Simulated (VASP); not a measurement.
# LaAl7 (a cell with a defect) in VASP: a series of runs

Runs on LaAl7 (a cell with a defect). Level: PBE. Tasks: single point, molecular dynamics.

Everything below comes from runs of VASP 6.6.1. Logs are shortened: lines on timing, memory, paths and dates and some standing lists are left out, and cuts for length are marked.

**1. Starting point**

The cell holds a defect, 8 atoms: a = 5.489 Å, b = 5.775 Å, c = 5.472 Å, α = 74.53°, β = 115.77°, γ = 75.37°.

The cell was built by a generator and needn't be a form met in nature.

**2. Single point, PBE**

Input file INCAR:

```
  PREC = Accurate
  ENCUT = 520
  EDIFF = 1E-6
  ISMEAR = -1
  SIGMA = 0.05
  LREAL = F
  LASPH = T
  NELM = 100
  ALGO = Fast
  ISIF = 2
  LWAVE = F
  LCHARG = T
  GGA = PE
  LELF = T
  LVHAR = T
  NBANDS = 26
```

Input file KPOINTS:

```
Automatic mesh
0
Gamma
  3 3 3
```

Input file POSCAR:

```
LaAl7
1.0
    1.5057040000      2.5039480000     -4.6467740000
   -2.9079800000      4.9897640000      0.0230070000
    1.4541920000      2.5157900000      4.6368710000
Al La
7 1
Direct
    0.0376633857      0.1734567708      0.2884769754
    0.0502749798      0.6628519828      0.2864945419
    0.5353481013      0.1786339006      0.7880300763
    0.5256399483      0.6648392398      0.7885705875
    0.4609985486      0.3379437419      0.2121516855
    0.4675974426      0.8348256481      0.2162451371
    0.9455881004      0.3433618218      0.7096006066
    0.9576747060      0.8263610155      0.7085066279
```

Potentials or basis: VASP PAW PBE potentials, release 64 (Al, La).

On the command line:

```sh
cat potpaw_PBE.64/Al/POTCAR potpaw_PBE.64/La/POTCAR > POTCAR
mpirun -np 1 vasp_std > vasp.out
```

OUTCAR:

```text
PREC = Accurate
   ENCUT = 520
   EDIFF = 1E-6
   ISMEAR = -1
   LREAL = F
   LASPH = T
   NELM = 100
   ISIF = 2
   GGA = PE

 ion  position               nearest neighbor table
   1  0.038  0.173  0.288-   7 2.82   2 2.84   5 2.87   5 2.87   8 2.89   6 2.91   3 2.91   7 2.92
                             3 2.92   4 2.93   2 2.94   4 2.94
   2  0.050  0.663  0.286-   5 2.80   8 2.81   1 2.84   6 2.84   4 2.86   3 2.87   8 2.90   6 2.91
                             7 2.92   1 2.94   4 2.98   3 3.00
   3  0.535  0.179  0.788-   4 2.80   7 2.80   5 2.84   5 2.86   6 2.87   2 2.87   1 2.91   1 2.92
                             7 2.93   8 2.94   4 2.98   2 3.00
   4  0.526  0.665  0.789-   5 2.79   3 2.80   8 2.81   7 2.84   2 2.86   6 2.86   6 2.87   8 2.91
                             1 2.93   1 2.94   2 2.98   3 2.98
   5  0.461  0.338  0.212-   4 2.79   2 2.80   3 2.84   3 2.86   1 2.87   1 2.87   7 2.88   6 2.88
                             6 2.89   8 2.91   7 2.95   8 2.96
   6  0.468  0.835  0.216-   8 2.84   2 2.84   4 2.86   7 2.87   3 2.87   4 2.87   5 2.88   5 2.89
                             1 2.91   2 2.91   8 2.99   7 3.00
   7  0.946  0.343  0.710-   3 2.80   8 2.81   1 2.82   4 2.84   6 2.87   5 2.88   1 2.92   2 2.92
                             3 2.93   5 2.95   8 2.97   6 3.00
   8  0.958  0.826  0.709-   7 2.81   4 2.81   2 2.81   6 2.84   1 2.89   2 2.90   5 2.91   4 2.91
                             3 2.94   5 2.96   7 2.97   6 2.99

  LATTYP: Found a triclinic cell.
 ALAT       =     9.0160995464
 B/A-ratio  =     0.6069311754
 C/A-ratio  =     1.1180655023
 COS(alpha) =     0.0004479416
 COS(beta)  =     0.5652423311
 COS(gamma) =     0.7783187202

  Lattice vectors:

 A1 = (   7.3220680000,   2.5457640000,   4.6039610000)
 A2 = (   1.4541920000,   2.5157900000,   4.6368710000)
 A3 = (   8.7758560000,  -4.9597900000,  -0.0559170000)

Analysis of symmetry for initial positions (statically):
=====================================================================
 Subroutine PRICEL returns:
 Original cell was already a primitive cell.

 Routine SETGRP: Setting up the symmetry group for a
 triclinic supercell.

 Subroutine GETGRP returns: Found  1 space group operations
 (whereof  1 operations were pure point group operations)
 out of a pool of  2 trial point group operations.

The static configuration has the point symmetry C_1 .

Analysis of symmetry for dynamics (positions and initial velocities):
=====================================================================
 Subroutine PRICEL returns:
 Original cell was already a primitive cell.

 Routine SETGRP: Setting up the symmetry group for a
 triclinic supercell.

 Subroutine GETGRP returns: Found  1 space group operations
 (whereof  1 operations were pure point group operations)
 out of a pool of  2 trial point group operations.

The dynamic configuration has the point symmetry C_1 .

 Subroutine INISYM returns: Found  1 space group operations
 (whereof  1 operations are pure point group operations),
 and found     1 'primitive' translations

----------------------------------------------------------------------------------------

                                     Primitive cell

  volume of cell :     136.3095

  direct lattice vectors                    reciprocal lattice vectors
     1.505704000  2.503948000 -4.646774000     0.169313289  0.099166851 -0.106903341
    -2.907980000  4.989764000  0.023007000    -0.170940323  0.100793092 -0.001077063
     1.454192000  2.515790000  4.636871000     0.170523056  0.098878532  0.108536363

  length of vectors
     5.489026210  5.775346031  5.472151896     0.223448827  0.198446470  0.225022707

  position of ions in fractional coordinates (direct lattice)
     0.037663386  0.173456771  0.288476975
     0.050274980  0.662851983  0.286494542
     0.535348101  0.178633901  0.788030076
     0.525639948  0.664839240  0.788570587
     0.460998549  0.337943742  0.212151685
     0.467597443  0.834825648  0.216245137
     0.945588100  0.343361822  0.709600607
     0.957674706  0.826361015  0.708506628

  ion indices of the primitive-cell ions
   primitive index   ion index
                 1           1
                 2           2
                 3           3
                 4           4
                 5           5
                 6           6
                 7           7
                 8           8

----------------------------------------------------------------------------------------

 KPOINTS: Automatic mesh

Automatic generation of k-mesh.
 Grid dimensions read from file:
 generate k-points for:    3    3    3

 Generating k-lattice:

  Cartesian coordinates                     Fractional coordinates (reciprocal lattice)
     0.056437763  0.033055617 -0.035634447     0.333333333 -0.000000000  0.000000000
    -0.056980108  0.033597697 -0.000359021    -0.000000000  0.333333333 -0.000000000
     0.056841019  0.032959511  0.036178788     0.000000000 -0.000000000  0.333333333

  Length of vectors
     0.074482942  0.066148823  0.075007569

  Shift w.r.t. Gamma in fractional coordinates (k-lattice)
     0.000000000  0.000000000  0.000000000

 Subroutine IBZKPT returns following result:
 ===========================================

 Found     14 irreducible k-points:

 Following reciprocal coordinates:
            Coordinates               Weight
  0.000000  0.000000  0.000000      1.000000
  0.333333  0.000000  0.000000      2.000000
 -0.000000  0.333333  0.000000      2.000000
  0.333333  0.333333  0.000000      2.000000
 -0.333333  0.333333 -0.000000      2.000000
 -0.000000  0.000000  0.333333      2.000000
  0.333333  0.000000  0.333333      2.000000
 -0.333333 -0.000000  0.333333      2.000000
  0.000000  0.333333  0.333333      2.000000
  0.333333  0.333333  0.333333      2.000000
 -0.333333  0.333333  0.333333      2.000000
 -0.000000 -0.333333  0.333333      2.000000
  0.333333 -0.333333  0.333333      2.000000
 -0.333333 -0.333333  0.333333      2.000000
   k-points           NKPTS =     14   k-points in BZ     NKDIM =     14   number of bands    NBANDS=     26
   number of dos      NEDOS =    301   number of ions     NIONS =      8
   total plane-waves  NPLWV =  84672
   dimension x,y,z NGX =    42 NGY =   48 NGZ =   42
   dimension x,y,z NGXF=    84 NGYF=   96 NGZF=   84
   ions per type =               7   1
   NGX,Y,Z   is equivalent  to a cutoff of  12.72, 13.82, 12.76 a.u.
   NGXF,Y,Z  is equivalent  to a cutoff of  25.44, 27.63, 25.52 a.u.
 SYSTEM =  unknown system
   PREC   = accura    normal or accurate (medium, high low for compatibility)
   ISTART =      0    job   : 0-new  1-cont  2-samecut
   ICHARG =      2    charge: 1-file 2-atom 10-const
   ISPIN  =      1    spin polarized calculation?
   LNONCOLLINEAR =      F non collinear calculations
   LSORBIT =      F    spin-orbit coupling
   LASPH  =      T    aspherical Exc in radial PAW
   ENCUT  =  520.0 eV  38.22 Ry    6.18 a.u.  10.21 10.74 10.17*2*pi/ulx,y,z
   NELM   =    100;   NELMIN=  2; NELMDL= -5     # of ELM steps
   EDIFF  = 0.1E-05   stopping-criterion for ELM
   LREAL  =      F    real-space projection
   EDIFFG = 0.1E-04   stopping-criterion for IOM
   NSW    =      0    number of steps for IOM
   IBRION =     -1    ionic relax: 0-MD 1-quasi-New 2-CG
   NFREE  =      0    steps in history (QN), initial steepest desc. (CG)
   ISIF   =      2    stress and relaxation
   ISYM   =      2    0-nonsym 1-usesym 2-fastsym
   POTIM  = 0.5000    time-step for ionic-motion
   TEBEG  =    0.0;   TEEND  =   0.0 temperature during run
   PSTRESS=    0.0 pullay stress
   NELECT =      32.0000    total number of electrons
   NUPDOWN=      -1.0000    fix difference up-down
   EMIN   =  10.00;   EMAX   =-10.00  energy-range for DOS
   EFERMI =   0.00;   METHOD = LEGACY
   ISMEAR =    -1;   SIGMA  =   0.05  broadening in eV -4-tet -1-fermi 0-gaus
   EFERMI_NEDOS =   21; number of points for ismear=-14 and -15
   IALGO  =     68    algorithm
   IMIX   =      4    mixing-type and parameters
     AMIX     =   0.40;   BMIX     =  1.00
     AMIX_MAG =   1.60;   BMIX_MAG =  1.00
  volume/ion in A,a.u.               =      17.04       114.98
  Fermi-wavevector in a.u.,A,eV,Ry     =   1.009910  1.908454 13.876836  1.019919
  Thomas-Fermi vector in A             =   2.142867
   LORBIT       =      0    0 simple, 1 ext, 2 COOP (PROOUT), +10 PAW based schemes
   GGA     = PE    functional components
   LHFCALC =     F    Hartree Fock is set to
   AEXX    =    0.0000 exact exchange contribution
   IVDW    =     0    specifies the selected vdW correction
   LEPSILON=     F    determine dielectric tensor
   LRPA    =     F    only Hartree local field effects (RPA)
 non-spin polarized calculation
 RMM-DIIS sequential band-by-band and
  energy-cutoff  :      520.00
  volume of cell :      136.31
 maximum number of plane-waves:      3683
 NGX is ok and might be reduce to    42
   NGX = 21   NGY = 21   NGZ = 21

 number of electron      32.0000000 magnetization

 Free energy of the ion-electron system (eV)
  ---------------------------------------------------
  ext. energy  EPLUGINS =         0.00000000
  ---------------------------------------------------
  free energy    TOTEN  =       -30.30634200 eV

  energy without entropy =      -30.26654411  energy(sigma->0) =      -30.28644305

 E-fermi :   8.7914     XC(G=0): -10.5012

 val. band max:        8.7409280568   @ k =   0.3333  -0.3333   0.3333
 cond. band min:       8.7992250407   @ k =  -0.3333   0.3333  -0.0000
 fundamental gap:      0.0582969839
 Fermi energy:         8.7913992696

 k-point     1 :       0.0000    0.0000    0.0000
  band No.  band energies     occupation
      1     -22.5562      2.00000
      2      -6.9356      2.00000
      3      -6.8972      2.00000
      4      -6.8635      2.00000
      5      -1.3403      2.00000
      6       3.4661      2.00000
[... 18 lines left out ...]
     25      12.5019      0.00000
     26      12.5517      0.00000

 k-point     2 :       0.3333    0.0000    0.0000
  band No.  band energies     occupation
      1     -22.5539      2.00000
      2      -6.9883      2.00000
      3      -6.9559      2.00000
      4      -6.8892      2.00000
      5      -0.3648      2.00000
      6       1.7802      2.00000
[... 18 lines left out ...]
     25      12.0581      0.00000
     26      12.7464      0.00000

 k-point     3 :      -0.0000    0.3333    0.0000
  band No.  band energies     occupation
      1     -22.5549      2.00000
      2      -7.0148      2.00000
      3      -6.8989      2.00000
      4      -6.8795      2.00000
      5      -0.5473      2.00000
      6       1.3945      2.00000
[... 18 lines left out ...]
     25      12.0334      0.00000
     26      12.7106      0.00000

 k-point     4 :       0.3333    0.3333    0.0000
  band No.  band energies     occupation
      1     -22.5538      2.00000
      2      -6.9942      2.00000
      3      -6.9437      2.00000
      4      -6.9005      2.00000
      5      -0.3501      2.00000
      6       1.8371      2.00000
[... 18 lines left out ...]
     25      12.1679      0.00000
     26      12.3292      0.00000
[... 206 lines left out ...]
      1     -22.5531      2.00000
      2      -7.0039      2.00000
      3      -6.9712      2.00000
      4      -6.9082      2.00000
      5       0.5926      2.00000
      6       1.2907      2.00000
[... 18 lines left out ...]
     25      11.9855      0.00000
     26      12.2235      0.00000

 k-point    13 :       0.3333   -0.3333    0.3333
  band No.  band energies     occupation
      1     -22.5526      2.00000
      2      -7.0013      2.00000
      3      -6.9652      2.00000
      4      -6.9331      2.00000
      5       0.9051      2.00000
      6       1.2765      2.00000
[... 18 lines left out ...]
     25      12.1856      0.00000
     26      12.2498      0.00000

 k-point    14 :      -0.3333   -0.3333    0.3333
  band No.  band energies     occupation
      1     -22.5527      2.00000
      2      -7.0087      2.00000
      3      -6.9735      2.00000
      4      -6.9084      2.00000
      5       0.1943      2.00000
      6       1.7348      2.00000
[... 18 lines left out ...]
     25      12.2358      0.00000
     26      12.8562      0.00000

------------------------ aborting loop because EDIFF is reached ----------------------------------------

  FORCE on cell =-STRESS in cart. coord.  units (eV):
  Direction    XX          YY          ZZ          XY          YZ          ZX
  --------------------------------------------------------------------------------------
  -------------------------------------------------------------------------------------
  Total        7.5945963     11.3635614     13.6764851      1.5418644      0.1483168     -0.0839957
  in kB       89.2666262    133.5669148    160.7529405     18.1230214      1.7433103     -0.9872826
  external PRESSURE =     127.8621605 kB  Pullay stress =       0.0000000 kB

 VOLUME and BASIS-vectors are now :
 -----------------------------------------------------------------------------
  energy-cutoff  :      520.00
  volume of cell :      136.31
      direct lattice vectors                 reciprocal lattice vectors
     1.505704000  2.503948000 -4.646774000     0.169313289  0.099166851 -0.106903341
    -2.907980000  4.989764000  0.023007000    -0.170940323  0.100793092 -0.001077063
     1.454192000  2.515790000  4.636871000     0.170523056  0.098878532  0.108536363

 POSITION                                       TOTAL-FORCE (eV/Angst)
 -----------------------------------------------------------------------------------
     -0.02820      1.68556      1.16661        -0.214535      0.115417     -1.069864
     -1.43524      4.15412      1.11007         0.132423      0.055073      0.521092
      1.43256      4.21434      1.17046         0.005584     -0.158449      1.032520
      0.00485      6.61744      1.22927         0.233435      0.326237     -0.402845
      0.01990      3.37430     -1.15066         0.244247      0.013602     -0.013976
     -1.40913      5.88045     -1.15091        -0.317707     -0.504692     -0.065345
      1.45718      5.86620     -1.09571         0.260584     -0.636419     -0.231346
      0.06924      8.30377     -1.14583        -0.344031      0.789231      0.229765
 -----------------------------------------------------------------------------------
    total drift:                                0.001129     -0.001506     -0.000221

  FREE ENERGIE OF THE ION-ELECTRON SYSTEM (eV)
  ---------------------------------------------------
  free  energy   TOTEN  =       -30.3063419995 eV

  energy  without entropy=      -30.2665441077  energy(sigma->0) =      -30.28644305
```

Wall time 4.4 min (1 thread of Intel Xeon Platinum 8375C at 2.90GHz (Ice Lake), shared host); peak memory 0.3 GiB.

What came out:

| Quantity | Value |
| --- | --- |
| Free energy | -30.3063 eV |
| Pressure | 12.8 GPa |
| Largest force | 1.097 eV/Å |
| Band gap on the k mesh | none (metal or under the smearing width) |

Forces in eV/Å, atoms in the order of the input:
```
Al  -0.215  0.115 -1.070
Al   0.132  0.055  0.521
Al   0.006 -0.158  1.033
Al   0.233  0.326 -0.403
Al   0.244  0.014 -0.014
Al  -0.318 -0.505 -0.065
Al   0.261 -0.636 -0.231
La  -0.344  0.789  0.230
```

Levels at points of the mesh, in eV from the Fermi level:
```
           k point  band 12  band 13  band 14  band 15  band 16  band 17  band 18  band 19  band 20  band 21
(0.00, 0.00, 0.00)    -3.78    -3.57    -2.13    -1.87    -0.37    -0.27     0.10     1.82     2.61     2.81
```

Caveat: the k mesh is coarse (spacing up to 0.47 Å⁻¹), so the values aren't converged. Spin-orbit coupling is left out, which matters for the levels of La.

(Continued in part 2 of 2.)
